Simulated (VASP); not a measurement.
# HfGe (P4/mmm) in VASP: further runs, part 2 of 2

VASP 6.6.1. The steps go on from the part before.

## 3. Single point, PBE0(alpha)

File POSCAR:

```
HfGe
1.0
    3.2196660000      0.0000000000      0.0000000000
    0.0000000000      3.2196660000      0.0000000000
    0.0000000000      0.0000000000      4.1084277000
Hf Ge
1 1
Direct
    0.5000000000      0.5000000000      0.0000000000
    0.0000000000      0.0000000000      0.0000000000
```

File INCAR.step1:

```
ALGO     = Normal         # electronic algorithm
EDIFF    = 1E-5           # SCF threshold, eV
ENCUT    = 520            # plane-wave cutoff, eV
GGA      = PE             # functional
ISIF     = 2              # what is computed and relaxed
ISMEAR   = -1             # smearing method
LASPH    = T              # aspherical terms in the spheres
LCHARG   = F              # write CHGCAR
LREAL    = F              # projectors in reciprocal space
LWAVE    = T              # write WAVECAR
NBANDS   = 19             # bands
NELM     = 60             # most SCF steps
PREC     = Accurate       # precision mode
SIGMA    = 0.05           # smearing width, eV
```

File INCAR.step2:

```
AEXX     = 0.05           # exact-exchange fraction
ALGO     = Normal         # electronic algorithm
EDIFF    = 1E-6           # SCF threshold, eV
ENCUT    = 520            # plane-wave cutoff, eV
GGA      = PE             # functional
HFRCUT   = -1           
ISIF     = 2              # what is computed and relaxed
ISMEAR   = -1             # smearing method
ISTART   = 1            
LASPH    = T              # aspherical terms in the spheres
LCHARG   = F              # write CHGCAR
LHFCALC  = T              # exact exchange
LREAL    = F              # projectors in reciprocal space
LWAVE    = F              # write WAVECAR
NBANDS   = 19             # bands
NELM     = 60             # most SCF steps
PREC     = Accurate       # precision mode
PRECFOCK = Fast         
SIGMA    = 0.05           # smearing width, eV
```

File KPOINTS:

```
k-points
0
Gamma
  4 4 4
```

Potentials or basis: VASP PAW PBE potentials, release 64 (Hf_pv, Ge_d).

Started as:

```
> cat potpaw_PBE.64/Hf_pv/POTCAR potpaw_PBE.64/Ge_d/POTCAR > POTCAR
> cp INCAR.step1 INCAR
> mpirun -np 1 vasp_std > vasp.out
> cp INCAR.step2 INCAR
> mpirun -np 1 vasp_std > vasp.out
```

OUTCAR:

```text
AEXX = 0.05
   EDIFF = 1E-6
   ENCUT = 520
   GGA = PE
   ISIF = 2
   ISMEAR = -1
   ISTART = 1
   LASPH = T
   LHFCALC = T
   LREAL = F
   NELM = 60
   PREC = Accurate
   PRECFOCK = Fast

 ion  position               nearest neighbor table
   1  0.500  0.500  0.000-   2 2.28   2 2.28   2 2.28   2 2.28
   2  0.000  0.000  0.000-   1 2.28   1 2.28   1 2.28   1 2.28

  LATTYP: Found a simple tetragonal cell.
 ALAT       =     3.2196660000
 C/A-ratio  =     1.2760415832

  Lattice vectors:

 A1 = (   3.2196660000,   0.0000000000,   0.0000000000)
 A2 = (   0.0000000000,   3.2196660000,   0.0000000000)
 A3 = (   0.0000000000,   0.0000000000,   4.1084277000)

Analysis of symmetry for initial positions (statically):
=====================================================================
 Subroutine PRICEL returns:
 Original cell was already a primitive cell.

 Routine SETGRP: Setting up the symmetry group for a
 simple tetragonal supercell.

 Subroutine GETGRP returns: Found 16 space group operations
 (whereof 16 operations were pure point group operations)
 out of a pool of 16 trial point group operations.
[... 161 lines left out ...]
  free energy    TOTEN  =       -11.17368210 eV

  energy without entropy =      -11.17027306  energy(sigma->0) =      -11.17197758

 E-fermi :   4.4854     XC(G=0): -10.0299

 val. band max:        4.3663365647   @ k =   0.2500   0.2500   0.0000
 cond. band min:       4.5347305136   @ k =   0.0000   0.0000   0.0000
 fundamental gap:      0.1683939489
 Fermi energy:         4.4854099648

 k-point     1 :       0.0000    0.0000    0.0000
  band No.  band energies     occupation
      1     -26.1545      2.00000
      2     -25.6969      2.00000
      3     -25.6969      2.00000
      4     -19.8186      2.00000
      5     -19.7257      2.00000
      6     -19.6759      2.00000
[... 373 lines left out ...]
      6     -19.6470      2.00000
[... 11 lines left out ...]
     18      12.0154      0.00000
     19      15.4418      0.00000

------------------------ aborting loop because EDIFF is reached ----------------------------------------

  FORCE on cell =-STRESS in cart. coord.  units (eV):
  Direction    XX          YY          ZZ          XY          YZ          ZX
  --------------------------------------------------------------------------------------
  -------------------------------------------------------------------------------------
  Total       24.4327629     24.4327629     -0.5324118      0.0000000      0.0000000      0.0000000
  in kB      919.1489000    919.1489000    -20.0290774      0.0000000      0.0000000      0.0000000
  external PRESSURE =     606.0895742 kB  Pullay stress =       0.0000000 kB

 VOLUME and BASIS-vectors are now :
 -----------------------------------------------------------------------------
  energy-cutoff  :      520.00
  volume of cell :       42.59
      direct lattice vectors                 reciprocal lattice vectors
     3.219666000  0.000000000  0.000000000     0.310591223  0.000000000  0.000000000
     0.000000000  3.219666000  0.000000000     0.000000000  0.310591223  0.000000000
     0.000000000  0.000000000  4.108427700     0.000000000  0.000000000  0.243402117

 POSITION                                       TOTAL-FORCE (eV/Angst)
 -----------------------------------------------------------------------------------
      1.60983      1.60983      0.00000         0.000000      0.000000      0.000000
      0.00000      0.00000      0.00000         0.000000      0.000000      0.000000
 -----------------------------------------------------------------------------------
    total drift:                               -0.000002     -0.000001     -0.000000

  FREE ENERGIE OF THE ION-ELECTRON SYSTEM (eV)
  ---------------------------------------------------
  free  energy   TOTEN  =       -11.1736820976 eV

  energy  without entropy=      -11.1702730624  energy(sigma->0) =      -11.17197758
```

Wall time 20 min (1 thread of AMD EPYC, shared host); peak memory 0.13 GiB.

Results:

```
Free energy            : -11.1737 eV
Pressure               : 60.6 GPa
Band gap on the k mesh : none (metal or under the smearing width)
```

Stress tensor (GPa, compression positive):
```
91.91  0.00  0.00
 0.00 91.91  0.00
 0.00  0.00 -2.00
```

Caveat: the k mesh is coarse (spacing up to 0.49 Å⁻¹), so the values aren't converged, least of all with exact exchange; the pressure on the cell as given is tens of GPa; the PAW data sets were made with another functional, which shifts forces and pressure a little.

## 4. Single point, PBE0(alpha)

POSCAR is that of step 3.

INCAR.step1 is that of step 3.

Edit INCAR.step2 of step 3 so:

```diff
@@ -1,2 +1,2 @@
-AEXX     = 0.05           # exact-exchange fraction
+AEXX     = 0.1            # exact-exchange fraction
 ALGO     = Normal         # electronic algorithm
```

KPOINTS is that of step 3.

Started as:

```
> cat potpaw_PBE.64/Hf_pv/POTCAR potpaw_PBE.64/Ge_d/POTCAR > POTCAR
> cp INCAR.step1 INCAR
> mpirun -np 1 vasp_std > vasp.out
> cp INCAR.step2 INCAR
> mpirun -np 1 vasp_std > vasp.out
```

Run time: 21 min. Hardware: 1 thread of AMD EPYC, shared host; peak memory 0.13 GiB.

Results (log left out):

```yaml
Free_energy: -11.9467 eV
Pressure: 60.3 GPa
Band_gap_on_the_k_mesh: none (metal or under the smearing width)
```

Stress tensor (GPa, compression positive):
```
91.26  0.00  0.00
 0.00 91.26  0.00
 0.00  0.00 -1.71
```

Levels at points of the mesh, in eV from the Fermi level:
| k point | band 10 | band 11 | band 12 | band 13 | band 14 | band 15 |
| --- | --- | --- | --- | --- | --- | --- |
| (0.00, 0.00, 0.00) | -1.74 | -1.52 | 0.01 | 3.93 | 4.04 | 4.04 |
| (0.50, 0.00, 0.00) | -6.00 | -2.23 | -2.15 | 0.33 | 4.53 | 5.91 |
| (0.50, 0.50, 0.00) | -0.73 | -0.73 | 1.15 | 1.15 | 1.46 | 3.09 |
| (0.00, 0.00, 0.50) | -3.72 | -1.63 | 3.27 | 3.43 | 3.43 | 3.95 |
| (0.50, 0.00, 0.50) | -5.63 | -3.87 | -2.15 | 2.06 | 3.96 | 4.08 |
| (0.50, 0.50, 0.50) | -0.44 | -0.44 | 0.26 | 0.26 | 0.91 | 4.59 |

Caveat: the k mesh is coarse (spacing up to 0.49 Å⁻¹), so the values aren't converged, least of all with exact exchange; the pressure on the cell as given is tens of GPa; the PAW data sets were made with another functional, which shifts forces and pressure a little. The run has no spin-orbit coupling, so splittings on Hf are missing.

## 5. Single point, PBE0(alpha)

POSCAR is that of step 4.

INCAR.step1 is that of step 4.

Edit INCAR.step2 of step 4 so:

```diff
@@ -1,2 +1,2 @@
-AEXX     = 0.1            # exact-exchange fraction
+AEXX     = 0.15           # exact-exchange fraction
 ALGO     = Normal         # electronic algorithm
```

KPOINTS is that of step 4.

Started as:

```
> cat potpaw_PBE.64/Hf_pv/POTCAR potpaw_PBE.64/Ge_d/POTCAR > POTCAR
> cp INCAR.step1 INCAR
> mpirun -np 1 vasp_std > vasp.out
> cp INCAR.step2 INCAR
> mpirun -np 1 vasp_std > vasp.out
```

Run time: 23 min. Hardware: 1 thread of AMD EPYC, shared host; peak memory 0.13 GiB.

It converged, with:

```yaml
Free_energy: -12.7269 eV
Pressure: 60.0 GPa
Band_gap_on_the_k_mesh: none (metal or under the smearing width)
```

Stress tensor (GPa, compression positive):
```
90.42  0.00  0.00
 0.00 90.42  0.00
 0.00  0.00 -0.88
```

Levels at points of the mesh, in eV from the Fermi level:
```tsv
k point	band 8	band 9	band 10	band 11	band 12	band 13	band 14	band 15	band 16	band 17
(0.00, 0.00, 0.00)	-25.53	-11.86	-1.91	-1.60	-0.22	4.01	4.24	4.24	4.68	4.68
(0.50, 0.00, 0.00)	-25.32	-7.52	-6.26	-2.43	-2.29	0.46	4.75	6.06	6.45	7.88
(0.50, 0.50, 0.00)	-25.51	-9.64	-0.92	-0.92	1.29	1.29	1.64	3.24	7.40	7.44
(0.00, 0.00, 0.50)	-25.53	-11.46	-3.92	-1.79	3.48	3.63	3.63	4.04	5.06	5.06
(0.50, 0.00, 0.50)	-25.32	-6.98	-5.88	-4.06	-2.35	2.17	4.18	4.30	6.58	8.00
(0.50, 0.50, 0.50)	-25.51	-9.41	-0.47	-0.47	0.23	0.23	1.02	4.83	6.46	7.46
```

Caveat: the k mesh is coarse (spacing up to 0.49 Å⁻¹), so the values aren't converged, least of all with exact exchange; the pressure on the cell as given is tens of GPa; the PAW data sets were made with another functional, which shifts forces and pressure a little. Spin-orbit coupling is left out, which matters for the levels of Hf.

## 6. The runs side by side

```csv
share of exact exchange,gap on the mesh (eV),pressure (GPa)
0.3,none,60.7
0.05,none,60.6
0.1,none,60.3
0.15,none,60.0
```

Alike in all rows: task single point; level PBE0(alpha); potentials or basis VASP PAW PBE potentials, release 64 (Hf_pv, Ge_d); no spin polarisation; cell as given; k mesh 4 × 4 × 4; cutoff (eV) 520; smearing fermi-dirac 0.05 eV; the mesh is coarse, so values aren't converged.

Caveats: all runs use coarse meshes; the pressure on the cell as given is tens of GPa; the PAW data sets were made with another functional, which shifts forces and pressure a little.

Absolute energies hang on the potentials; compare differences alone.
